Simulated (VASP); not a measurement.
Level of theory: PBEsol GGA, VASP's PBE PAW potentials (set 64) (plane waves; VASP).

VASP ran on this input.

File KPOINTS:
```
Automatic mesh
0
gamma
6 6 8
```

### INCAR
```
LREAL = F
NELM = 100
PREC = Accurate
EDIFF = 1E-6   ! SCF stop (eV)
IBRION = 2   ! conjugate gradients
SYSTEM = TiO2
ISMEAR = 0   ! Gaussian
LCHARG = F
EDIFFG = -0.005
ISIF = 4   ! ions and shape, fixed volume
SIGMA = 0.05   ! width (eV)
ALGO = Normal
LWAVE = F
LASPH = T   ! aspherical one-centre terms
GGA = PS   ! PBEsol
LMAXMIX = 4   ! l cut-off of mixed one-centre charges
NSW = 40
ENCUT = 620
```

### POSCAR
```
TiO2
1
    4.6402009785     0.0000000000     0.0000000000
    0.0000000000     4.6402009785     0.0000000000
    0.0000000000     0.0000000000     2.9728649274
Ti O
2 4
Direct
  0.0000000000   0.0000000000   0.0000000000
  0.5000000000   0.5000000000   0.5000000000
  0.3042739739   0.3042739739   0.0000000000
  0.8042739739   0.1957260261   0.5000000000
  0.1957260261   0.8042739739   0.5000000000
  0.6957260261   0.6957260261   0.0000000000
```

POTCAR, in this order: Ti_sv O (PBE.64 set). Program: vasp_std.

Output

### OSZICAR
```
       N       E                     dE             d eps       ncg     rms          rms(c)
DAV:   1     0.721141496530E+03    0.72114E+03   -0.27628E+04  2800   0.228E+03
DAV:   2     0.660196622748E+02   -0.65512E+03   -0.63388E+03  2932   0.622E+02
DAV:   3    -0.666425174810E+02   -0.13266E+03   -0.12855E+03  4416   0.229E+02
DAV:   4    -0.726221746010E+02   -0.59797E+01   -0.59733E+01  3860   0.535E+01
DAV:   5    -0.728390574764E+02   -0.21688E+00   -0.21683E+00  4008   0.846E+00    0.314E+01
DAV:   6    -0.567628782269E+02    0.16076E+02   -0.11411E+02  3412   0.102E+02    0.123E+01
DAV:   7    -0.562736332395E+02    0.48924E+00   -0.17703E+01  3568   0.329E+01    0.775E+00
DAV:   8    -0.563424976160E+02   -0.68864E-01   -0.54936E+00  3556   0.213E+01    0.498E+00
DAV:   9    -0.560708847169E+02    0.27161E+00   -0.27810E+00  3552   0.144E+01    0.142E+00
DAV:  10    -0.560686257244E+02    0.22590E-02   -0.16783E-01  3536   0.321E+00    0.224E-01
DAV:  11    -0.560690776082E+02   -0.45188E-03   -0.11822E-02  3508   0.713E-01    0.110E-01
DAV:  12    -0.560690823762E+02   -0.47680E-05   -0.75539E-04  3672   0.194E-01    0.688E-02
DAV:  13    -0.560690125219E+02    0.69854E-04   -0.33201E-04  3936   0.117E-01    0.809E-03
DAV:  14    -0.560690138322E+02   -0.13103E-05   -0.18795E-05  3640   0.366E-02    0.752E-03
DAV:  15    -0.560690133220E+02    0.51026E-06   -0.54418E-06  3204   0.200E-02
   1 F= -.56069013E+02 E0= -.56069013E+02  d E =-.560690E+02
       N       E                     dE             d eps       ncg     rms          rms(c)
DAV:   1    -0.560793729762E+02   -0.10359E-01   -0.19424E+00  2808   0.114E+01    0.674E-01
DAV:   2    -0.560771815428E+02    0.21914E-02   -0.59784E-02  3104   0.204E+00    0.431E-01
DAV:   3    -0.560741903225E+02    0.29912E-02   -0.81118E-03  3556   0.783E-01    0.174E-01
DAV:   4    -0.560736867112E+02    0.50361E-03   -0.27669E-03  3592   0.465E-01    0.406E-02
DAV:   5    -0.560736811272E+02    0.55841E-05   -0.27112E-04  3192   0.153E-01    0.215E-02
DAV:   6    -0.560736779665E+02    0.31607E-05   -0.27655E-05  3772   0.411E-02    0.804E-03
DAV:   7    -0.560736778759E+02    0.90515E-07   -0.72797E-06  3040   0.216E-02
   2 F= -.56073678E+02 E0= -.56073678E+02  d E =-.466455E-02
       N       E                     dE             d eps       ncg     rms          rms(c)
DAV:   1    -0.560740595185E+02   -0.38155E-03   -0.84552E-02  2816   0.238E+00    0.141E-01
DAV:   2    -0.560739573103E+02    0.10221E-03   -0.25725E-03  3112   0.429E-01    0.902E-02
DAV:   3    -0.560738240732E+02    0.13324E-03   -0.33604E-04  3476   0.163E-01    0.340E-02
DAV:   4    -0.560738062805E+02    0.17793E-04   -0.11128E-04  3608   0.920E-02    0.885E-03
DAV:   5    -0.560738058506E+02    0.42996E-06   -0.11465E-05  3144   0.318E-02    0.447E-03
DAV:   6    -0.560738057131E+02    0.13741E-06   -0.79172E-07  1732   0.812E-03
   3 F= -.56073806E+02 E0= -.56073806E+02  d E =-.479239E-02
       N       E                     dE             d eps       ncg     rms          rms(c)
DAV:   1    -0.560738095575E+02   -0.37070E-05   -0.11211E-03  2848   0.274E-01    0.164E-02
DAV:   2    -0.560738081781E+02    0.13794E-05   -0.33411E-05  3168   0.488E-02    0.103E-02
DAV:   3    -0.560738063991E+02    0.17790E-05   -0.42718E-06  2748   0.187E-02    0.372E-03
DAV:   4    -0.560738061347E+02    0.26441E-06   -0.98755E-07  1712   0.103E-02
   4 F= -.56073806E+02 E0= -.56073806E+02  d E =-.479281E-02
```

### OUTCAR
```
------------------------ aborting loop because EDIFF is reached ----------------------------------------
  FORCE on cell =-STRESS in cart. coord.  units (eV):
  Direction    XX          YY          ZZ          XY          YZ          ZX
  --------------------------------------------------------------------------------------
  Total       -2.5531285     -2.5531285     -2.5974997      0.0000000      0.0000000      0.0000000
  in kB      -63.9049486    -63.9049486    -65.0155635      0.0000000      0.0000000      0.0000000
  external PRESSURE =     -64.2751536 kB  Pullay stress =       0.0000000 kB
  volume of cell :       64.01
      direct lattice vectors                 reciprocal lattice vectors
     4.651634520 -0.000000000  0.000000000     0.214978197  0.000000000  0.000000000
     0.000000000  4.651634520  0.000000000     0.000000000  0.214978197  0.000000000
     0.000000000  0.000000000  2.958268509     0.000000000  0.000000000  0.338035576
 POSITION                                       TOTAL-FORCE (eV/Angst)
 -----------------------------------------------------------------------------------
      0.00000      0.00000      0.00000         0.000000     -0.000000      0.000000
      2.32582      2.32582      1.47913         0.000000     -0.000000      0.000000
      1.42171      1.42171      0.00000        -0.002859     -0.002859      0.000000
      3.74753      0.90411      1.47913        -0.002859      0.002859      0.000000
      0.90411      3.74753      1.47913         0.002859     -0.002859      0.000000
      3.22992      3.22992      0.00000         0.002859      0.002859      0.000000
 -----------------------------------------------------------------------------------
    total drift:                                0.000000     -0.000000     -0.000000
  FREE ENERGIE OF THE ION-ELECTRON SYSTEM (eV)
  ---------------------------------------------------
  free  energy   TOTEN  =       -56.0738061347 eV

  energy  without entropy=      -56.0738061347  energy(sigma->0) =      -56.07380613

 reached required accuracy - stopping structural energy minimisation
```
(Selected blocks of OUTCAR.)

CONTCAR:
```
TiO2
   1.00000000000000
     4.6516345200737224   -0.0000000000000000    0.0000000000000000
     0.0000000000000000    4.6516345200737224    0.0000000000000000
     0.0000000000000000    0.0000000000000000    2.9582685092735361
  Ti              O
     2     4
Direct
     0.0000000000000000    0.0000000000000000    0.0000000000000000
     0.5000000000000000    0.5000000000000000    0.5000000000000000
     0.3056367787893470    0.3056367787893470    0.0000000000000000
     0.8056367787893469    0.1943632212106530    0.5000000000000000
     0.1943632212106530    0.8056367787893469    0.5000000000000000
     0.6943632212106531    0.6943632212106531    0.0000000000000000
```

OUTCAR:
```
 val. band max:        4.4149715395   @ k =   0.0000   0.0000   0.0000

 cond. band min:       6.2419335357   @ k =   0.0000   0.0000   0.0000


 Fermi energy:         4.7345117231

 k-point     1 :       0.0000    0.0000    0.0000
  band No.  band energies     occupation
      1     -52.2591      2.00000
      2     -52.2440      2.00000
      3     -28.6594      2.00000
      4     -28.6594      2.00000
      5     -28.5061      2.00000
      6     -28.5061      2.00000
      7     -28.4634      2.00000
      8     -28.4338      2.00000
      9     -13.5721      2.00000
     10     -12.4263      2.00000
     11     -11.7286      2.00000
     12     -11.7286      2.00000
     13      -1.2751      2.00000
     14      -0.8116      2.00000
     15      -0.3697      2.00000
     16       0.7066      2.00000
     17       0.7066      2.00000
     18       1.8810      2.00000
     19       1.8810      2.00000
     20       2.5558      2.00000
     21       3.7760      2.00000
     22       3.9980      2.00000
     23       3.9980      2.00000
     24       4.4150      2.00000
     25       6.2419      0.00000
     26       6.5238      0.00000
     27       6.8287      0.00000
     28       6.8909      0.00000

 k-point     2 :       0.1667    0.0000    0.0000
  band No.  band energies     occupation
      1     -52.2581      2.00000
      2     -52.2450      2.00000
      3     -28.6516      2.00000
      4     -28.6509      2.00000
      5     -28.5155      2.00000
      6     -28.5147      2.00000
      7     -28.4614      2.00000
      8     -28.4358      2.00000
      9     -13.4798      2.00000
     10     -12.4404      2.00000
     11     -11.8121      2.00000
     12     -11.7608      2.00000
     13      -1.1056      2.00000
     14      -0.7139      2.00000
     15      -0.1963      2.00000
     16       0.7162      2.00000
     17       0.7231      2.00000
     18       1.7279      2.00000
     19       1.8452      2.00000
     20       2.5725      2.00000
...
```

The compound is TiO2 in the rutile structure. This cell is one point of a volume scan, at 1.03 of the reference volume. Symmetry was kept, so distortions that lower it aren't found.
